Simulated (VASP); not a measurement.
```
CELL_PARAMETERS angstrom
      4.42266     0.00000     0.00000
     -2.21133     3.83014     0.00000
      0.00000     0.00000    10.80458
ATOMIC_POSITIONS crystal
  Sn 0.00000 0.00000 0.50000
  Sn 0.33333 0.66667 0.15198
  Sn 0.66667 0.33333 0.84802
  Te 0.33333 0.66667 0.67417
  Te 0.66667 0.33333 0.32583
  Se 0.00000 0.00000 0.00000
```

Method: r2SCAN meta-GGA, VASP's PBE PAW potentials (set 64) (plane waves; VASP). Numerical set-up: 400 eV cut-off, 7×7×3 Γ-centred mesh, tetrahedra with Blöchl corrections, potentials Sn_d Te Se.

Unless said otherwise, spin-orbit coupling is left out, though it shifts the bands of the heavy elements here.

Tabulate the total density of states (states/eV per cell) against energy (eV; zero at the valence-band maximum or, without a gap, the Fermi level).

```csv
E (eV),DOS (states/eV)
-9.99,0.00
-9.39,0.00
-8.88,0.00
-8.27,2.01
-7.76,3.08
-7.16,2.95
-6.65,0.66
-6.04,0.36
-5.53,0.37
-4.92,1.55
-4.42,3.66
-3.81,4.10
-3.30,5.28
-2.69,5.62
-2.08,3.95
-1.58,3.31
-0.97,2.75
-0.46,1.09
0.15,0.00
0.65,1.41
1.26,6.35
1.77,3.69
2.38,1.94
2.88,5.57
3.49,2.25
```
This run finds no band gap, so zero is the Fermi level; the 0.00 at 0.15 eV marks a very low density of states, not a gap. Within 2 eV below the Fermi level the largest weight inside VASP's projection spheres is Te p, then Sn s.

The structure comes from a computed database's Sn3Te2Se entry (P-3m1); how it stands against other phases isn't given here. It was relaxed first.
